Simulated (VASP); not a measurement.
A convergence study with VASP on W (bcc): a few settings are varied, all else stays as given below, so the limit is that of these other settings.

```
CELL_PARAMETERS angstrom
     -1.58000     1.58000     1.58000
      1.58000    -1.58000     1.58000
      1.58000     1.58000    -1.58000
ATOMIC_POSITIONS crystal
  W  0.00000 0.00000 0.00000
```

The numbers are results of PBE GGA, VASP's PBE PAW potentials (set 64) (plane waves; VASP), not measurements. The last row used: 550 eV cut-off, 24×24×24 Γ-centred mesh, second-order Methfessel-Paxton smearing of 0.40 eV, potentials W_sv.

```csv
setting,E (eV/atom),pressure (GPa),irreducible k-points
"ISMEAR = -1, SIGMA = 0.01, 9×9×9 mesh",-12.9539,7.55,35
"ISMEAR = -1, SIGMA = 0.1, 9×9×9 mesh",-12.9601,7.45,35
"ISMEAR = 0, SIGMA = 0.01, 9×9×9 mesh",-12.9538,7.61,35
"ISMEAR = 0, SIGMA = 0.1, 9×9×9 mesh",-12.9559,7.46,35
"ISMEAR = 1, SIGMA = 0.01, 9×9×9 mesh",-12.9538,7.63,35
"ISMEAR = 1, SIGMA = 0.2, 9×9×9 mesh",-12.9569,7.46,35
"ISMEAR = 2, SIGMA = 0.05, 9×9×9 mesh",-12.9539,(withheld),35
"ISMEAR = 2, SIGMA = 0.2, 9×9×9 mesh",-12.9562,7.41,35
"ISMEAR = -1, SIGMA = 0.01, 18×18×18 mesh",-12.9402,7.70,195
"ISMEAR = -1, SIGMA = 0.2, 18×18×18 mesh",-12.9421,7.91,195
"ISMEAR = 0, SIGMA = 0.01, 18×18×18 mesh",-12.9402,7.69,195
"ISMEAR = 0, SIGMA = 0.2, 18×18×18 mesh",-12.9410,7.78,195
"ISMEAR = 1, SIGMA = 0.01, 18×18×18 mesh",-12.9402,7.69,195
"ISMEAR = 1, SIGMA = 0.4, 18×18×18 mesh",-12.9417,7.78,195
"ISMEAR = 2, SIGMA = 0.05, 18×18×18 mesh",-12.9402,7.69,195
"ISMEAR = 2, SIGMA = 0.4, 18×18×18 mesh",-12.9414,7.77,195
"ISMEAR = -1, SIGMA = 0.05, 24×24×24 mesh",-12.9469,7.74,413
"ISMEAR = -1, SIGMA = 0.2, 24×24×24 mesh",(withheld),(withheld),413
"ISMEAR = 0, SIGMA = 0.05, 24×24×24 mesh",-12.9469,7.76,413
"ISMEAR = 0, SIGMA = 0.2, 24×24×24 mesh",-12.9468,7.73,413
"ISMEAR = 1, SIGMA = 0.05, 24×24×24 mesh",-12.9469,7.77,413
"ISMEAR = 1, SIGMA = 0.4, 24×24×24 mesh",-12.9463,7.69,413
"ISMEAR = 2, SIGMA = 0.1, 24×24×24 mesh",-12.9469,7.76,413
"ISMEAR = 2, SIGMA = 0.4, 24×24×24 mesh",-12.9465,7.70,413
```

### Question
Some entries are withheld; supply them.

### Answer

- ISMEAR = -1, SIGMA = 0.2, 24×24×24 mesh, E (eV/atom): -12.9451
- ISMEAR = -1, SIGMA = 0.2, 24×24×24 mesh, pressure (GPa): 7.84
- ISMEAR = 2, SIGMA = 0.05, 9×9×9 mesh, pressure (GPa): 7.56

Left out are rungs that failed or repeat a setting and relaxations that didn't move; long series are thinned to 24 rows.

The compound is W in the bcc structure. The cell was not relaxed at this level.
